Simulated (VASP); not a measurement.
**BaS in VASP 6.6.1, single-point calculation**

INCAR

```
LASPH = .TRUE.
AMIX = 2
ISIF = 2
NSW = 0
GGA = CA
IMIX = 1
BMIX = 0.0001
LWAVE = .FALSE.
NBANDS = 15
SIGMA = 0.01
LCHARG = .FALSE.
ENCUT = 520
LREAL = .FALSE.
PREC = Accurate
ISMEAR = 0
IBRION = -1
EDIFF = 1E-7
NELM = 96
```

KPOINTS

```
KPOINTS created by Atomic Simulation Environment
0
Gamma
8 8 8
0 0 0
```

POSCAR

```
Ba S
 1.0000000000000000
     0.0000000000000000    3.2117958737464081    3.2117958737464081
     3.2117958737464081    0.0000000000000000    3.2117958737464081
     3.2117958737464081    3.2117958737464081   -0.0000000000000000
 Ba  S
   1   1
Cartesian
 -0.0000000000000000 -0.0000000000000000 -0.0000000000000000
  3.2117958737464081  3.2117958737464081  3.2117958737464081
```

The recommended LDA PAW datasets give the neutral cell 16 valence electrons.

Command

```
mpirun -np 1 vasp_std
```

OSZICAR

```
N       E                     dE             d eps       ncg     rms          rms(c)
DAV:   1     0.757561745339E+02    0.75756E+02   -0.66712E+03   870   0.920E+02
DAV:   2    -0.727098573822E+01   -0.83027E+02   -0.75456E+02  1216   0.168E+02
DAV:   3    -0.115946646985E+02   -0.43237E+01   -0.42950E+01  1187   0.388E+01
DAV:   4    -0.116754203904E+02   -0.80756E-01   -0.80738E-01  1150   0.541E+00
DAV:   5    -0.116777935653E+02   -0.23732E-02   -0.23731E-02  1280   0.705E-01    0.473E+00
DAV:   6    -0.203323928643E+02   -0.86546E+01   -0.29781E+01   968   0.324E+01    0.131E+01
DAV:   7    -0.176362711427E+03   -0.15603E+03   -0.68622E+02  1643   0.120E+02    0.183E+02
DAV:   8    -0.292284951452E+04   -0.27465E+04   -0.22113E+04  1274   0.733E+02    0.405E+02
DAV:   9    -0.903526432171E+04   -0.61124E+04   -0.54469E+04  1724   0.908E+02    0.895E+02
DAV:  10    -0.196118805940E+05   -0.10577E+05   -0.99019E+04  1740   0.142E+03    0.194E+03
...
DAV:  15    -0.135693624326E+06   -0.32798E+05   -0.29563E+05  1740   0.341E+03    0.137E+04
DAV:  16    -0.172590391688E+06   -0.36897E+05   -0.35691E+05  1740   0.393E+03    0.169E+04
DAV:  17    -0.215185873646E+06   -0.42595E+05   -0.38398E+05  1740   0.428E+03    0.201E+04
DAV:  18    -0.261896089705E+06   -0.46710E+05   -0.45131E+05  1740   0.477E+03    0.234E+04
DAV:  19    -0.314343928323E+06   -0.52448E+05   -0.47421E+05  1740   0.519E+03    0.268E+04
DAV:  20    -0.370994885194E+06   -0.56651E+05   -0.54793E+05  1740   0.568E+03    0.304E+04
DAV:  21    -0.433481350076E+06   -0.62486E+05   -0.56404E+05  1740   0.612E+03    0.340E+04
DAV:  22    -0.500095279095E+06   -0.66614E+05   -0.64497E+05  1740   0.663E+03    0.376E+04
DAV:  23    -0.572639964598E+06   -0.72545E+05   -0.65810E+05  1740   0.715E+03    0.412E+04
DAV:  24    -0.649446650128E+06   -0.76807E+05   -0.74512E+05  1740   0.757E+03    0.450E+04
```

Standard output (part)

```
POSCAR found type information on POSCAR BaS
 POSCAR found :  2 types and       2 ions
 LDA part: xc-table for (Slater(with rela. corr.)+CA(PZ))
 , standard interpolation
 POSCAR, INCAR and KPOINTS ok, starting setup
 WAVECAR not read
 entering main loop
|     EEEEEEE  RRRRRR   RRRRRR   OOOOOOO  RRRRRR      ###     ###     ###     |
|     E        R     R  R     R  O     O  R     R     ###     ###     ###     |
|     E        R     R  R     R  O     O  R     R     ###     ###     ###     |
|     EEEEE    RRRRRR   RRRRRR   O     O  RRRRRR       #       #       #      |
|     E        R    R   R    R   O     O  R    R      ###     ###     ###     |
|     EEEEEEE  R     R  R     R  OOOOOOO  R     R     ###     ###     ###     |
|     ERROR FEXCP: supplied Exchange-correletion table                        |
|      is too small, maximal index : 3963                                     |
|       ---->  I REFUSE TO CONTINUE WITH THIS SICK JOB ... BYE!!! <----       |
```

VASP stopped with an error.

Find the fault in these files.

Mixing far too strong. VASP stopped with an error.

Cost: the VASP run behind this (2 atoms in its input) lasted 24 s of wall time on one MPI rank of Intel Xeon 6975P-C. The host was shared with other jobs, which can slow a run.
